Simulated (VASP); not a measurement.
These are TPSS meta-GGA, VASP's PBE PAW potentials (set 64) (plane waves; VASP) values and carry that method's errors.

VASP ran on this input.

**KPOINTS**
```
Automatic mesh
0
Gamma
8 8 8
0 0 0
```

**INCAR**
```
# general
SYSTEM =CdS
PREC   =Accurate
ENCUT  =520   # plane-wave cut-off (eV)
LREAL  =.FALSE.
LASPH  =.TRUE.

# electronic loop
EDIFF  =1E-7
NELM   =100
ALGO   =Normal   # blocked Davidson
LMAXMIX=4
LMIXTAU=.TRUE.

# smearing
ISMEAR =0
SIGMA  =0.05

# functional
METAGGA=TPSS

# ions
ISIF   =2   # forces and stress, cell fixed

# output
LWAVE  =.FALSE.
LCHARG =.FALSE.
```

### POSCAR
```
CdS
1
    0.0000000000     2.9688828585     2.9688828585
    2.9688828585     0.0000000000     2.9688828585
    2.9688828585     2.9688828585     0.0000000000
Cd S
1 1
Direct
  0.0000000000   0.0000000000   0.0000000000
  0.2500000000   0.2500000000   0.2500000000
```

POTCAR, in this order: Cd S (PBE.64 set). Program: vasp_std.

The run wrote:

File OUTCAR:
```
 ion  position               nearest neighbor table
   1  0.000  0.000  0.000-   2 2.57   2 2.57   2 2.57   2 2.57
   2  0.250  0.250  0.250-   1 2.57   1 2.57   1 2.57   1 2.57
  LATTYP: Found a face centered cubic cell.
 ALAT       =     5.9377657170
 Subroutine PRICEL returns:
 Original cell was already a primitive cell.
 Subroutine GETGRP returns: Found 24 space group operations
The static configuration has the point symmetry T_d .
The dynamic configuration has the point symmetry T_d .
 Subroutine INISYM returns: Found 24 space group operations
 Subroutine IBZKPT returns following result:
 Found     29 irreducible k-points:

 Following reciprocal coordinates:
            Coordinates               Weight
  0.000000  0.000000  0.000000      1.000000
  0.125000  0.000000  0.000000      8.000000
  0.250000  0.000000  0.000000      8.000000
  0.375000  0.000000  0.000000      8.000000
  0.500000  0.000000  0.000000      4.000000
  0.125000  0.125000  0.000000      6.000000
  0.250000  0.125000  0.000000     24.000000
  0.375000  0.125000  0.000000     24.000000
  0.500000  0.125000  0.000000     24.000000
 -0.375000  0.125000  0.000000     24.000000
 -0.250000  0.125000  0.000000     24.000000
 -0.125000  0.125000  0.000000     12.000000
  0.250000  0.250000  0.000000      6.000000
  0.375000  0.250000  0.000000     24.000000
  0.500000  0.250000  0.000000     24.000000
 -0.375000  0.250000  0.000000     24.000000
 -0.250000  0.250000  0.000000     12.000000
  0.375000  0.375000  0.000000      6.000000
  0.500000  0.375000  0.000000     24.000000
 -0.375000  0.375000  0.000000     12.000000
  0.500000  0.500000  0.000000      3.000000
  0.375000  0.250000  0.125000     24.000000
  0.500000  0.250000  0.125000     48.000000
 -0.375000  0.250000  0.125000     24.000000
  0.500000  0.375000  0.125000     24.000000
 -0.375000  0.375000  0.125000     48.000000
 -0.250000  0.375000  0.125000     24.000000
 -0.375000  0.500000  0.125000     12.000000
 -0.250000  0.500000  0.250000      6.000000
   k-points           NKPTS =     29   k-points in BZ     NKDIM =     29   number of bands    NBANDS=     13
   number of dos      NEDOS =    301   number of ions     NIONS =      2
   total plane-waves  NPLWV =  32768
   dimension x,y,z NGX =    32 NGY =   32 NGZ =   32
   dimension x,y,z NGXF=    64 NGYF=   64 NGZF=   64
   ions per type =               1   1
   PREC   = accura    normal or accurate (medium, high low for compatibility)
   ISTART =      0    job   : 0-new  1-cont  2-samecut
   ICHARG =      2    charge: 1-file 2-atom 10-const
   ISPIN  =      1    spin polarized calculation?
   LNONCOLLINEAR =      F non collinear calculations
   LSORBIT =      F    spin-orbit coupling
   INIWAV =      1    electr: 0-lowe 1-rand  2-diag
   ENCUT  =  520.0 eV  38.22 Ry    6.18 a.u.   7.81  7.81  7.81*2*pi/ulx,y,z
   NELM   =    100;   NELMIN=  2; NELMDL= -5     # of ELM steps
   EDIFF  = 0.1E-06   stopping-criterion for ELM
   LREAL  =      F    real-space projection
   NLSPLINE    = F    spline interpolate recip. space projectors
   LMAXMIX     =    4 max onsite mixed and CHGCAR
   VOSKOWN=      0    Vosko Wilk Nusair interpolation
   EDIFFG = 0.1E-05   stopping-criterion for IOM
   NSW    =      0    number of steps for IOM
   NBLOCK =      1;   KBLOCK =      1    inner block; outer block
   IBRION =     -1    ionic relax: 0-MD 1-quasi-New 2-CG
   NFREE  =      0    steps in history (QN), initial steepest desc. (CG)
   ISIF   =      2    stress and relaxation
   ISYM   =      2    0-nonsym 1-usesym 2-fastsym
   TEIN   =    0.0    initial temperature
   TEBEG  =    0.0;   TEEND  =   0.0 temperature during run
   SMASS  =  -3.00    Nose mass-parameter (am)
...
```

**OSZICAR**
```
...
DAV:  12    -0.195096786533E+02   -0.48118E-02   -0.68290E-03   754   0.804E-01    0.233E-01
DAV:  13    -0.195125960543E+02   -0.29174E-02   -0.28114E-03   764   0.627E-01    0.347E-02
DAV:  14    -0.391796481151E+05   -0.39160E+05   -0.38467E+05  1276   0.142E+02    0.103E+02
DAV:  15     0.925469582530E+01    0.39189E+05   -0.15579E+04   839   0.634E+02    0.346E+01
DAV:  16    -0.172215757503E+02   -0.26476E+02   -0.20785E+02   941   0.603E+01    0.696E+00
DAV:  17    -0.195599861315E+02   -0.23384E+01   -0.16038E+01   899   0.216E+01    0.127E+00
DAV:  18    -0.194712692739E+02    0.88717E-01   -0.82439E-01   844   0.787E+00    0.144E+00
DAV:  19    -0.195127178084E+02   -0.41449E-01   -0.44424E-02   844   0.219E+00    0.115E+00
DAV:  20    -0.195072533441E+02    0.54645E-02   -0.78971E-03   819   0.959E-01    0.113E+00
DAV:  21    -0.195134128951E+02   -0.61596E-02   -0.51710E-03   784   0.902E-01    0.960E-01
DAV:  22    -0.195145838514E+02   -0.11710E-02   -0.36821E-04   789   0.215E-01    0.955E-01
DAV:  23    -0.195145383075E+02    0.45544E-04   -0.24940E-05   829   0.526E-02    0.951E-01
DAV:  24    -0.195141268575E+02    0.41145E-03   -0.61339E-05   769   0.693E-02    0.947E-01
DAV:  25    -0.195141654312E+02   -0.38574E-04   -0.11759E-05   844   0.393E-02    0.940E-01
DAV:  26    -0.195141842656E+02   -0.18834E-04   -0.11747E-05   754   0.394E-02    0.935E-01
DAV:  27    -0.195148653976E+02   -0.68113E-03   -0.34773E-04   754   0.161E-01    0.871E-01
DAV:  28    -0.195143460398E+02    0.51936E-03   -0.12413E-04   844   0.952E-02    0.828E-01
DAV:  29    -0.195143542956E+02   -0.82558E-05   -0.27827E-05   764   0.558E-02    0.789E-01
DAV:  30    -0.195139574685E+02    0.39683E-03   -0.14814E-04   764   0.967E-02    0.702E-01
DAV:  31    -0.195134965693E+02    0.46090E-03   -0.51449E-04   779   0.179E-01    0.553E-01
DAV:  32    -0.195134597355E+02    0.36834E-04   -0.69755E-04   754   0.253E-01    0.359E-01
DAV:  33    -0.195140880929E+02   -0.62836E-03   -0.14808E-03   754   0.390E-01    0.193E-01
DAV:  34    -0.195141323031E+02   -0.44210E-04   -0.13198E-04   764   0.119E-01    0.958E-02
DAV:  35    -0.195141424634E+02   -0.10160E-04   -0.23048E-05   784   0.563E-02    0.520E-02
DAV:  36    -0.195141623958E+02   -0.19932E-04   -0.15440E-05   754   0.519E-02    0.154E-02
DAV:  37    -0.195141818942E+02   -0.19498E-04   -0.27995E-06   784   0.266E-02    0.948E-03
DAV:  38    -0.195141864864E+02   -0.45922E-05    0.44986E-07   794   0.108E-02    0.866E-03
DAV:  39    -0.195141887804E+02   -0.22940E-05    0.11157E-06   826   0.497E-03    0.681E-03
DAV:  40    -0.195141881106E+02    0.66988E-06    0.12677E-06   487   0.187E-03    0.678E-03
DAV:  41    -0.195141880733E+02    0.37234E-07    0.12899E-06   387   0.101E-03    0.682E-03
DAV:  42    -0.195141882537E+02   -0.18040E-06    0.12959E-06   377   0.406E-04    0.688E-03
DAV:  43    -0.195141883777E+02   -0.12395E-06    0.12966E-06   377   0.311E-04    0.690E-03
DAV:  44    -0.195141883484E+02    0.29294E-07    0.12972E-06   377   0.237E-04    0.692E-03
DAV:  45    -0.195141883551E+02   -0.66941E-08    0.12975E-06   377   0.147E-04    0.692E-03
DAV:  46    -0.195141883807E+02   -0.25576E-07    0.12976E-06   377   0.104E-04    0.692E-03
DAV:  47    -0.195141883497E+02    0.30978E-07    0.12978E-06   377   0.124E-04    0.692E-03
DAV:  48    -0.195141882856E+02    0.64073E-07    0.12980E-06   377   0.163E-04    0.690E-03
DAV:  49    -0.195141882528E+02    0.32778E-07    0.12981E-06   377   0.115E-04    0.690E-03
DAV:  50    -0.195141880900E+02    0.16284E-06    0.12980E-06   377   0.318E-04    0.689E-03
DAV:  51    -0.195141864245E+02    0.16655E-05    0.12759E-06   517   0.197E-03    0.677E-03
DAV:  52    -0.195141825177E+02    0.39068E-05    0.11778E-06   730   0.466E-03    0.654E-03
DAV:  53    -0.195141712479E+02    0.11270E-04    0.15424E-07   754   0.142E-02    0.590E-03
DAV:  54    -0.195141568136E+02    0.14434E-04   -0.30241E-06   754   0.276E-02    0.478E-03
DAV:  55    -0.195141511927E+02    0.56209E-05   -0.70257E-06   754   0.376E-02    0.333E-03
DAV:  56    -0.195141704667E+02   -0.19274E-04   -0.57208E-05   754   0.836E-02    0.542E-04
DAV:  57    -0.195141707186E+02   -0.25193E-06    0.11807E-06   865   0.381E-03    0.667E-04
DAV:  58    -0.195141708837E+02   -0.16508E-06    0.12554E-06   532   0.217E-03    0.144E-03
DAV:  59    -0.195141711050E+02   -0.22124E-06    0.96071E-07   746   0.613E-03    0.749E-04
DAV:  60    -0.195141711057E+02   -0.75761E-09    0.11043E-06   768   0.428E-03    0.158E-04
DAV:  61    -0.195141711458E+02   -0.40062E-07    0.12942E-06   532   0.109E-03    0.147E-04
DAV:  62    -0.195141711549E+02   -0.91552E-08    0.13002E-06   407   0.599E-04    0.886E-05
DAV:  63    -0.195141711529E+02    0.20384E-08    0.13025E-06   377   0.395E-04    0.771E-05
DAV:  64    -0.195141711576E+02   -0.47216E-08    0.13038E-06   377   0.203E-04    0.530E-05
DAV:  65    -0.195141711568E+02    0.76898E-09    0.13039E-06   377   0.121E-04    0.365E-05
DAV:  66    -0.195141711552E+02    0.16817E-08    0.13039E-06   377   0.124E-04    0.945E-06
DAV:  67    -0.195141711551E+02    0.62300E-10    0.13041E-06   377   0.147E-04    0.150E-06
DAV:  68    -0.195141711550E+02    0.56616E-10    0.13041E-06   377   0.119E-04    0.105E-06
DAV:  69    -0.195141711551E+02   -0.24556E-10    0.13045E-06   377   0.121E-04    0.872E-07
DAV:  70    -0.195141711551E+02   -0.63665E-10    0.13045E-06   377   0.110E-04    0.143E-06
DAV:  71    -0.195141711552E+02   -0.38654E-10    0.13052E-06   377   0.127E-04    0.454E-07
DAV:  72    -0.195141711552E+02   -0.34106E-11    0.13057E-06   377   0.117E-04    0.132E-06
DAV:  73    -0.195141711552E+02   -0.58208E-10    0.13065E-06   377   0.117E-04    0.125E-06
DAV:  74    -0.195141711553E+02   -0.34561E-10    0.13069E-06   377   0.959E-05    0.267E-06
DAV:  75    -0.195141711553E+02    0.11141E-10    0.13072E-06   377   0.976E-05    0.171E-06
DAV:  76    -0.195141711552E+02    0.26830E-10    0.13075E-06   377   0.952E-05    0.181E-06
DAV:  77    -0.195141711552E+02   -0.21373E-10    0.13078E-06   377   0.919E-05    0.130E-06
DAV:  78    -0.195141711552E+02    0.20464E-10    0.13081E-06   377   0.894E-05    0.215E-06
DAV:  79    -0.195141711553E+02   -0.36380E-10    0.13082E-06   377   0.855E-05    0.254E-06
DAV:  80    -0.195141711553E+02   -0.55479E-10    0.13084E-06   377   0.882E-05    0.231E-06
DAV:  81    -0.195141711553E+02   -0.27740E-10    0.13086E-06   377   0.838E-05    0.222E-06
DAV:  82    -0.195141711554E+02   -0.40927E-10    0.13088E-06   377   0.881E-05    0.267E-06
DAV:  83    -0.195141711554E+02   -0.53205E-10    0.13089E-06   377   0.841E-05    0.189E-06
DAV:  84    -0.195141711554E+02    0.12960E-10    0.13090E-06   377   0.894E-05    0.223E-06
DAV:  85    -0.195141711555E+02   -0.79126E-10    0.13093E-06   377   0.913E-05    0.225E-06
DAV:  86    -0.195141711554E+02    0.56389E-10    0.13093E-06   377   0.883E-05    0.160E-06
DAV:  87    -0.195141711555E+02   -0.45475E-11    0.13097E-06   377   0.962E-05    0.176E-06
DAV:  88    -0.195141711555E+02   -0.82082E-10    0.13100E-06   377   0.871E-05    0.221E-06
DAV:  89    -0.195141711554E+02    0.94133E-10    0.13104E-06   377   0.940E-05    0.227E-06
DAV:  90    -0.195141711555E+02   -0.27057E-10    0.13106E-06   377   0.836E-05    0.196E-06
DAV:  91    -0.195141711556E+02   -0.10004E-09    0.13108E-06   377   0.878E-05    0.157E-06
DAV:  92    -0.195141711555E+02    0.60936E-10    0.13110E-06   377   0.891E-05    0.144E-06
DAV:  93    -0.195141711555E+02    0.12051E-10    0.13113E-06   377   0.873E-05    0.172E-06
DAV:  94    -0.195141711556E+02   -0.13438E-09    0.13115E-06   377   0.843E-05    0.144E-06
DAV:  95    -0.195141711556E+02   -0.61391E-11    0.13117E-06   377   0.899E-05    0.205E-06
DAV:  96    -0.195141711557E+02   -0.26148E-10    0.13119E-06   377   0.838E-05    0.167E-06
DAV:  97    -0.195141711556E+02    0.50932E-10    0.13120E-06   377   0.881E-05    0.234E-06
DAV:  98    -0.195141711557E+02   -0.84583E-10    0.13125E-06   377   0.903E-05    0.198E-06
DAV:  99    -0.195141711557E+02    0.25693E-10    0.13127E-06   377   0.839E-05    0.225E-06
DAV: 100    -0.195141711557E+02   -0.45929E-10    0.13129E-06   377   0.821E-05
   1 F= -.19514171E+02 E0= -.19514171E+02  d E =-.157016E-14
```

File OUTCAR:
```
------------------------ aborting loop EDIFF was not reached (unconverged)  ----------------------------
  FORCE on cell =-STRESS in cart. coord.  units (eV):
  Direction    XX          YY          ZZ          XY          YZ          ZX
  --------------------------------------------------------------------------------------
  Total        0.0003396      0.0003396      0.0003396     -0.0000000     -0.0000000      0.0000000
  in kB        0.0103973      0.0103973      0.0103973     -0.0000000     -0.0000000      0.0000000
  external PRESSURE =       0.0103973 kB  Pullay stress =       0.0000000 kB
  volume of cell :       52.34
      direct lattice vectors                 reciprocal lattice vectors
     0.000000000  2.968882859  2.968882859    -0.168413516  0.168413516  0.168413516
     2.968882859  0.000000000  2.968882859     0.168413516 -0.168413516  0.168413516
     2.968882859  2.968882859  0.000000000     0.168413516  0.168413516 -0.168413516
  FREE ENERGIE OF THE ION-ELECTRON SYSTEM (eV)
  ---------------------------------------------------
  free  energy   TOTEN  =       -19.5141711557 eV

  energy  without entropy=      -19.5141711557  energy(sigma->0) =      -19.51417116
```
(Selected blocks of OUTCAR.)

stdout:
```
...
DAV:  81    -0.195141711553E+02   -0.27740E-10    0.13086E-06   377   0.838E-05    0.222E-06
DAV:  82    -0.195141711554E+02   -0.40927E-10    0.13088E-06   377   0.881E-05    0.267E-06
DAV:  83    -0.195141711554E+02   -0.53205E-10    0.13089E-06   377   0.841E-05    0.189E-06
DAV:  84    -0.195141711554E+02    0.12960E-10    0.13090E-06   377   0.894E-05    0.223E-06
DAV:  85    -0.195141711555E+02   -0.79126E-10    0.13093E-06   377   0.913E-05    0.225E-06
DAV:  86    -0.195141711554E+02    0.56389E-10    0.13093E-06   377   0.883E-05    0.160E-06
DAV:  87    -0.195141711555E+02   -0.45475E-11    0.13097E-06   377   0.962E-05    0.176E-06
DAV:  88    -0.195141711555E+02   -0.82082E-10    0.13100E-06   377   0.871E-05    0.221E-06
DAV:  89    -0.195141711554E+02    0.94133E-10    0.13104E-06   377   0.940E-05    0.227E-06
DAV:  90    -0.195141711555E+02   -0.27057E-10    0.13106E-06   377   0.836E-05    0.196E-06
DAV:  91    -0.195141711556E+02   -0.10004E-09    0.13108E-06   377   0.878E-05    0.157E-06
DAV:  92    -0.195141711555E+02    0.60936E-10    0.13110E-06   377   0.891E-05    0.144E-06
DAV:  93    -0.195141711555E+02    0.12051E-10    0.13113E-06   377   0.873E-05    0.172E-06
DAV:  94    -0.195141711556E+02   -0.13438E-09    0.13115E-06   377   0.843E-05    0.144E-06
DAV:  95    -0.195141711556E+02   -0.61391E-11    0.13117E-06   377   0.899E-05    0.205E-06
DAV:  96    -0.195141711557E+02   -0.26148E-10    0.13119E-06   377   0.838E-05    0.167E-06
DAV:  97    -0.195141711556E+02    0.50932E-10    0.13120E-06   377   0.881E-05    0.234E-06
DAV:  98    -0.195141711557E+02   -0.84583E-10    0.13125E-06   377   0.903E-05    0.198E-06
DAV:  99    -0.195141711557E+02    0.25693E-10    0.13127E-06   377   0.839E-05    0.225E-06
DAV: 100    -0.195141711557E+02   -0.45929E-10    0.13129E-06   377   0.821E-05

 -----------------------------------------------------------------------------
|                                                                             |
|           W    W    AA    RRRRR   N    N  II  N    N   GGGG   !!!           |
|           W    W   A  A   R    R  NN   N  II  NN   N  G    G  !!!           |
|           W    W  A    A  R    R  N N  N  II  N N  N  G       !!!           |
|           W WW W  AAAAAA  RRRRR   N  N N  II  N  N N  G  GGG   !            |
|           WW  WW  A    A  R   R   N   NN  II  N   NN  G    G                |
|           W    W  A    A  R    R  N    N  II  N    N   GGGG   !!!           |
|                                                                             |
|     The electronic self-consistency was not achieved in the given           |
|     number of steps (NELM). The forces and other quantities evaluated       |
|     might not be reliable so examine the results carefully. If you find     |
|     spurious results, we suggest increasing NELM, if you were close to      |
|     convergence or switching to a different ALGO or adjusting the           |
|     density mixing parameters otherwise.                                    |
|                                                                             |
 -----------------------------------------------------------------------------

   1 F= -.19514171E+02 E0= -.19514171E+02  d E =-.157016E-14
```

The run did not converge; its last values are not results.

The compound is CdS in the zinc blende structure, a metastable form; wurtzite is the usual one. It was relaxed first, which changed the volume by +6 %.
